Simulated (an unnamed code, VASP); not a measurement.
**Cross-check of TaSe2 (1T-TaSe2 monolayer) between VASP and the unnamed code**

One calculation is typed for both programs; each brings its own data sets. How far apart do they land? Of the first pair: The structure shown is the start of the unnamed-code relaxation below; VASP solves that cell, so the two are compared at the walk's first step.

Method: plane waves, with VASP 6.6.1 beside it; PBE with D3(BJ), in the unnamed code.

**1. The starting structure**

The cell holds 3 atoms: 2 Se and 1 Ta. Cell: a = 3.470 Å, b = 3.470 Å, c = 38.568 Å, α = 90.0°, β = 90.0°, γ = 120.0°. Vacuum lies along c.

**2. The unnamed code: relaxation, PBE with D3(BJ)**

The unnamed code runs on its default PAW (the set named soft_2) files.

The two programs are compared at the cell with which this relaxation starts, whose forces are those of its first step.

The input, input.yaml:

```yaml
crystal:
  lattice:
    - [3.47, 0.0, 0.0]
    - [-1.735, 3.0051081511, 0.0]
    - [0.0, 0.0, 38.5676871793]
  atoms:
    - { symbol: Se, position: [0.6666666667, 0.3333333333, 0.4511548727] }
    - { symbol: Ta, position: [0.0, 0.0, 0.5], spin: 1.0 }
    - { symbol: Se, position: [0.3333333333, 0.6666666667, 0.5488451273] }
  periodic: [true, true, false]
magnetization:
  spin_polarized: true
kpoints:
  mp_grid: { grid: [12, 12, 1] }
hamiltonian:
  xc: pbe
  dispersion: d3bj
scf:
  occupations: { method: fermi_dirac, width: 0.05 }
  convergence: { dr2_threshold: 1.0e-09 }
relax:
  f_tol: 0.004
  max_steps: 90
  cell: {}
output:
  write_potential: true
  write_density: true
  volumetric_format: npy
```

Run with:

```console
> dft run input.yaml --threads 2 --pin off --max-ram 3072MiB --backend cpu --events-out ev --progress --plain --runs-dir out
```

Numbers of over 12 decimals in the logs are rounded to 6 here.

The log of the run:

```text
Warning: relax.cell: scf.convergence.dr2_threshold = 1e-9 eV is looser than the 1.58270245258e-10 eV advised for a relaxation that steers and ends on the stress (1e-10 eV for each atom of the cell: 3, times the square of relax.cell.stress_2d_tol = 0.05 N/m over 13.8 Å (the atoms' height at the walk's start and 5 Å past either face), 3.632e-2 GPa, over a crystal's default 0.05). What an SCF threshold leaves in a stress goes as its square root, and in the free energy as the threshold itself, and one threshold admits the most on a small cell: [figures from the program's tests cut] Set scf.convergence.dr2_threshold to 1.58270245258e-10 eV or tighter. [rest of the remark cut]
Engine: dft, aarch64-unknown-linux-gnu
Pseudopotentials: kind: paw
Pseudopotential: Se, paw, valence charge 16, recommended cutoff 420 eV (normal), Se.paw
Pseudopotential: Ta, paw, valence charge 13, recommended cutoff 420 eV (normal), Ta.paw
Functional definition: PBE
  parameter kappa = 0.804
  parameter beta = 0.066725
  exchange = pbe_x(kappa = kappa, mu = beta*pi^2/3)
  correlation = pbe_c(beta = beta)
Crystal: 3 atoms, lattice volume = 402.173 Å³
Basis set: ecut = 420 eV, 7803 PW (Γ), exchange–correlation on 48×48×540 points (8 copies of the dense FFT grid, shifted against one another)
Bands: 28, of which v1, the nominal top of the filled ones, is band 23 counted from 1 (22 counted from 0)
Symmetry: 12 space group operations
Space group: P-3m1 (ITA 164), of the structure as read, at distance tolerance 7.4e-5 Å
Magnetic group: BNS 164.85 (UNI 1315), of the structure as read, at distance tolerance 7.4e-5 Å
k-points: 19 of 144
Non-local potential: Se, projectors of the file, l = 0: 2, l = 1: 2, l = 2: 3, l = 3: 1
Non-local potential: Ta, projectors of the file, l = 0: 3, l = 1: 2, l = 2: 2, l = 3: 1
PAW form: soft (Blöchl's): semilocal exchange-correlation on the pseudo side does not see the compensation charge
PAW one-centre angular grid: Se, 590 points (default); XC on 64 Gauss nodes
PAW one-centre angular grid: Ta, 590 points (default); XC on 64 Gauss nodes
Initial density: superposition of atomic densities (neutral atoms: chi_scale 0, normalization atom)
Starting moments: Σ|m| = 1 μB on 1 of 3 sites
Initial wavefunctions: pseudopotential atomic-orbital guess
Functional: x = pbe(κ = 0.804, μ = 0.219515), c = pbe(β = 0.066725)
iter 1 solved again at ethr=2.89e-3 eV; its pass at ethr=3.10e-3 eV (dr2=1.30e0 eV) is discarded
SCF iter   1: F=—  HF=-20873.403837 eV  |F-HF|=—  |Δ(HF+E_count)|=         —  Δρ=8.99e-3 (↑8.99e-3 ↓6.67e-3)  dr2=1.29e0  dr2_m=3.64e-2  M=0.471 μB ∫|m|=0.672 μB  β_m=0.30  ethr=2.89e-3  ⟨swp⟩=1.8  Hψ=8316  notcnv=0
Mixer restart at iter 1: flushing history
preconditioner: auto → LDOS  [metal: Δε(μ)=0.097 eV  Ē_g=8.305 eV  σ=0.050 eV  W_gap=0.45  n_scr=22 (ndim 8)  ℏωp=7.6 eV  f_vac=0.797  D(μ)=1.34/eV (n_scr^D=8)]
spin=Collinear: LDOS preconditioning applied to the charge; magnetization (m = ρ↑ − ρ↓) channel mixes plain (no charge-response kernel on spin).
SCF iter   2: F=—  HF=-20873.177051 eV  |F-HF|=—  |Δ(HF+E_count)|=   2.27e-1  Δρ=6.20e-3 (↑6.20e-3 ↓4.39e-3)  dr2=4.98e-1  dr2_m=2.09e-2  M=0.443 μB ∫|m|=0.620 μB  β_m=0.52  ethr=2.88e-3  ⟨swp⟩=2.8  Hψ=1591  notcnv=0
SCF iter   3: F=—  HF=-20873.101027 eV  |F-HF|=—  |Δ(HF+E_count)|=   7.60e-2  Δρ=1.72e-3 (↑1.72e-3 ↓1.42e-3)  dr2=1.63e-2  dr2_m=4.21e-3  M=0.347 μB ∫|m|=0.473 μB  β_m=0.58  ethr=1.11e-3  ⟨swp⟩=3.7  Hψ=2076  notcnv=0  defer=5
SCF iter   4: F=—  HF=-20873.130223 eV  |F-HF|=—  |Δ(HF+E_count)|=         —  Δρ=1.55e-3 (↑1.55e-3 ↓1.52e-3)  dr2=8.52e-4  dr2_m=8.29e-3  M=0.181 μB ∫|m|=0.256 μB  β_m=0.58  ethr=3.62e-5  ⟨swp⟩=3.0  Hψ=2141  notcnv=0  defer=12
SCF iter   5: F=—  HF=-20873.132200 eV  |F-HF|=—  |Δ(HF+E_count)|=   1.98e-3  Δρ=9.67e-4 (↑9.14e-4 ↓9.67e-4)  dr2=2.14e-4  dr2_m=3.20e-3  M=0.140 μB ∫|m|=0.191 μB  β_m=0.79  ethr=1.89e-6  ⟨swp⟩=3.3  Hψ=2267  notcnv=0  defer=12
SCF iter   6: F=—  HF=-20873.134643 eV  |F-HF|=—  |Δ(HF+E_count)|=   2.44e-3  Δρ=2.63e-4 (↑2.44e-4 ↓2.63e-4)  dr2=1.65e-5  dr2_m=2.34e-4  M=0.056 μB ∫|m|=0.069 μB  β_m=0.87  ethr=4.76e-7  ⟨swp⟩=4.0  Hψ=2678  notcnv=0  defer=12
SCF iter   7: F=—  HF=-20873.134973 eV  |F-HF|=—  |Δ(HF+E_count)|=   3.30e-4  Δρ=1.01e-4 (↑1.01e-4 ↓8.67e-5)  dr2=5.64e-6  dr2_m=3.17e-5  M=0.022 μB ∫|m|=0.025 μB  β_m=0.94  ethr=3.67e-8  ⟨swp⟩=4.7  Hψ=2800  notcnv=0  defer=12
[...]
SCF iter   1: F=—  HF=-20873.727202 eV  |F-HF|=—  |Δ(HF+E_count)|=         —  Δρ=5.32e-5 (↑5.19e-5 ↓5.32e-5)  dr2=3.90e-5  dr2_m=1.54e-7  M=-0.001 μB ∫|m|=0.001 μB  β_m=0.65  ethr=9.52e-8  ⟨swp⟩=5.2  Hψ=7067  notcnv=0
preconditioner: auto → LDOS  [metal: Δε(μ)=0.081 eV  Ē_g=8.758 eV  σ=0.050 eV  W_gap=0.36  n_scr=18 (ndim 8)  ℏωp=7.7 eV  f_vac=0.813  D(μ)=1.73/eV (n_scr^D=10)]
spin=Collinear: LDOS preconditioning applied to the charge; magnetization (m = ρ↑ − ρ↓) channel mixes plain (no charge-response kernel on spin).
[...]
SCF iter   3: F=—  HF=-20873.727298 eV  |F-HF|=—  |Δ(HF+E_count)|=   3.59e-6  Δρ=1.76e-5 (↑1.76e-5 ↓1.60e-5)  dr2=3.28e-6  dr2_m=3.29e-8  M=-0.000 μB ∫|m|=0.000 μB  β_m=0.57  ethr=1.75e-8  ⟨swp⟩=2.0  Hψ=1365  notcnv=0
[...]
SCF 4 converged in 7 iterations: F = -20873.727304 eV  dr2 = 3.31e-11
relax step   4: F+E_penalty+E_count = -20873.72730380 eV  Δ(F+E_penalty+E_count) = -5.361e-4 eV  max|allowed force component| = 1.811e-3 eV/Å  Δτ_max = 0.0052 Å  P = +0.018 N/m  Ω = 398.747 Å³  energy of the carried Pulay correction = +7.573e-5 eV  fix = [c, alpha, beta]  reactions: c +0.000 N/m  (7 SCF iters, accepted)
Initial wavefunctions: pseudopotential atomic-orbital guess (no wavefunctions were taken with the density)
iter 1 solved again at ethr=2.30e-7 eV; its pass at ethr=3.10e-3 eV (dr2=1.03e-4 eV) is discarded
SCF iter   1: F=—  HF=-20873.727207 eV  |F-HF|=—  |Δ(HF+E_count)|=         —  Δρ=1.99e-6 (↑1.96e-6 ↓1.99e-6)  dr2=7.92e-9  dr2_m=7.87e-11  M=-0.000 μB ∫|m|=0.000 μB  β_m=0.65  ethr=2.30e-7  ⟨swp⟩=7.5  Hψ=11358  notcnv=0
eigensolver tolerance schedule: the retry pair's looser diagonalisation over-reported the residual by 13049.61 of it (diagonalisation noise at 29.80 of the residual, at the tolerance the schedule requests for it); recorded, not acted on — ethr = c·dr2/N_el stays at c = 1.0e-1
preconditioner: auto → LDOS  [metal: Δε(μ)=0.087 eV  Ē_g=8.762 eV  σ=0.050 eV  W_gap=0.39  n_scr=18 (ndim 8)  ℏωp=7.7 eV  f_vac=0.813  D(μ)=1.73/eV (n_scr^D=10)]
spin=Collinear: LDOS preconditioning applied to the charge; magnetization (m = ρ↑ − ρ↓) channel mixes plain (no charge-response kernel on spin).
SCF iter   2: F=—  HF=-20873.727219 eV  |F-HF|=—  |Δ(HF+E_count)|=   1.25e-5  Δρ=7.56e-7 (↑7.43e-7 ↓7.56e-7)  dr2=1.90e-9  dr2_m=3.20e-11  M=-0.000 μB ∫|m|=0.000 μB  β_m=0.50  ethr=1.76e-11  ⟨swp⟩=6.2  Hψ=3774  notcnv=0
SCF iter   3: F=—  HF=-20873.727219 eV  |F-HF|=—  |Δ(HF+E_count)|=   1.48e-9  Δρ=3.76e-7 (↑3.60e-7 ↓3.76e-7)  dr2=3.04e-10  dr2_m=2.28e-11  M=-0.000 μB ∫|m|=0.000 μB  β_m=0.65  ethr=4.22e-12  ⟨swp⟩=2.8  Hψ=2327  notcnv=0
SCF iter   4: F=-20873.727219 eV  HF=-20873.727219 eV  |F-HF|=4.58e-10  |Δ(HF+E_count)|=  8.37e-10  Δρ=5.99e-8 (↑5.99e-8 ↓3.84e-8)  dr2=1.31e-11  dr2_m=3.92e-12  M=-0.000 μB ∫|m|=0.000 μB  ethr=1.00e-12  ⟨swp⟩=14.1  Hψ=8072  notcnv=0
the starting moments were not kept: the SCF closed with an absolute magnetisation of 1.0e-5 μB, where they sum to 1 μB in size (1 site). That is at most 0.1 of that sum. Measured as dr2_m measures the in/out step, that magnetisation stands 1.3e-11 eV from none, at or under the dr2_threshold of 1.0e-9 eV: it is no larger than a step whose dr2_m would equal this threshold.
SCF 5 converged in 4 iterations: F = -20873.727219 eV  dr2 = 1.31e-11
relax step   5: F+E_penalty+E_count = -20873.72721903 eV  Δ(F+E_penalty+E_count) = +8.477e-5 eV  max|allowed force component| = 1.778e-3 eV/Å  Δτ_max = 0.0000 Å  P = +0.021 N/m  Ω = 398.747 Å³  fix = [c, alpha, beta]  reactions: c +0.000 N/m  stress off target by 2.05e-2 N/m on what of the cell is left free  SCF on the basis re-selected at this cell (its energy is not comparable with the rows above)  (4 SCF iters)
basis re-selected at this cell: Δ(F+E_penalty+E_count) = +8.477e-5 eV, ΔP = +0.002 N/m vs the last step (what re-selecting the basis moved, of the pressure what is left beyond the Pulay correction that the steps carried, after the strain that the cell walked since its last selection, with what the two solves' SCF thresholds leave and, on support functions, any second-order correction that the steps lacked; it is no m [...]
SCF converged after 4 iterations
Magnetization: -0.0000 μB (22.5000 up, 22.5000 down)
Absolute magnetization: 0.0000 μB (∫|ρ↑−ρ↓|, with the PAW one-centre terms)
Spin contamination: 0.0000 ħ² per cell (⟨S²⟩ above its minimum at these occupations)
Per-site moments (μB) at R_I (Å): [(5.982088753489887e-7, 1.071818), (-4.958360347935945e-6, 1.071818), (5.982088753870417e-7, 1.071818)]
Free energy (F): -20873.727219 eV
Harris-Foulkes:  -20873.727219 eV  (|F-HF|=4.58e-10)
Internal energy: -20873.713198 eV  (E = F + TS)
E sigma→0 (E₀):  -20873.720209 eV
Entropy (-TS):   -0.014021 eV (-4.674 meV/atom)
Fermi energy:    -4.629797 eV
--- Per-component energies (eV) ---
  E_band       = -1610.825875
  E_kinetic    = 603.306154
  E_local      = -145908.158356  (includes V_loc(G=0)·N_el)
  E_nonlocal   = -1177.311983
  E_hartree    = 72473.641022
  E_xc         = -427.410240
  E_vxc        = -401.072783  (∫ρ·V_xc dr)
  E_paw        = -12219.020740  (= ΣΔE_a)
  E_vpaw       = 325.130127  (= ΣTr[D̂ρ^β])
  E_aug_tail   = -0.001005  (compensation charges beyond the density's cutoff)
  E_ewald      = 65782.181938
  E_disp       = -0.939988  (pairwise vdW)
  E_smearing   = -0.014021  (= −TS)
  E_closure    = 0.000000  (closes the sum)
  Σ components = -20873.727219   (vs F -20873.727219, Δ=0.00e0)
--- Forces (eV/Å), atoms counted from 1 ---
  atom   1  Se    -0.00000000    -0.00000000     0.00177766
  atom   2  Ta     0.00000000     0.00000000     0.00000000
  atom   3  Se     0.00000000     0.00000000    -0.00177766
  max |Σ_I F_I| component: 2.31e-18 eV/Å
--- 2D stress c σ (N/m, compression-positive) ---
        0.020510      -0.000000       0.000000
       -0.000000       0.020510       0.000000
        0.000000       0.000000       0.000000
  P = ½ c Tr σ = 0.0205 N/m
--- Band table (eV; the first three rows and the last of 38) ---
  k-point 0 ↑: bands = [... 19 lower, -7.1658, -4.6473, -4.6473, -4.5599, -4.3979, -4.3979, -0.8149, -0.6501, ... 1 higher]
  k-point 1 ↑: bands = [... 19 lower, -6.8088, -5.6777, -5.2171, -4.5606, -3.9173, -3.8352, -1.1427, -0.6980, ... 1 higher]
  k-point 2 ↑: bands = [... 19 lower, -7.1061, -6.5112, -5.7694, -4.7736, -3.5617, -3.3028, -1.6312, -0.7343, ... 1 higher]
  k-point 18 ↓: bands = [... 19 lower, -8.0087, -8.0066, -8.0066, -3.1703, -3.1703, -3.1508, -0.5836, -0.5836, ... 1 higher]
  the weakly bound empty levels are not read free of the cell's end (no_gap_told)
--- Relaxed structure (4 steps of the walk, 4 accepted, 1 SCFs on fresh bases) ---
  F+E_penalty+E_count = -20873.72721903 eV   max|allowed force component| = 1.778e-3 eV/Å   (the final SCF, on the basis selected at the relaxed cell)
  cell:  # Å, volume = 398.7473 Å³
    - [3.455188, 0.0, 0]
    - [-1.727594, 2.992281, 0]
    - [0, 0, 38.5676871793]
  atoms:
    - { symbol: Se, position: [0.666667, 0.333333, 0.456831] }
    - { symbol: Ta, position: [0, 0, 0.5] }
    - { symbol: Se, position: [0.333333, 0.666667, 0.543169] }
```

Elapsed: 61 s, on 2 threads of Arm Neoverse V2, shared host; peak memory 0.82 GiB.

(Part 1 of 2 ends here.)

[Lines on the potential files, build, host, timing and source positions are cut from VASP's logs without a mark.]

[Logs are printed without paths, hosts, clocks, repeated set-up lines and the standing remarks that a program may print on its own settings, such as how far it seeks lower states.]

[Hosts, paths, dates, database ids (printed as entryN), source tags and the programs' standing remarks are cut or masked in the printed files.]

[VASP runs that did not converge can be left out without a line of their own.]
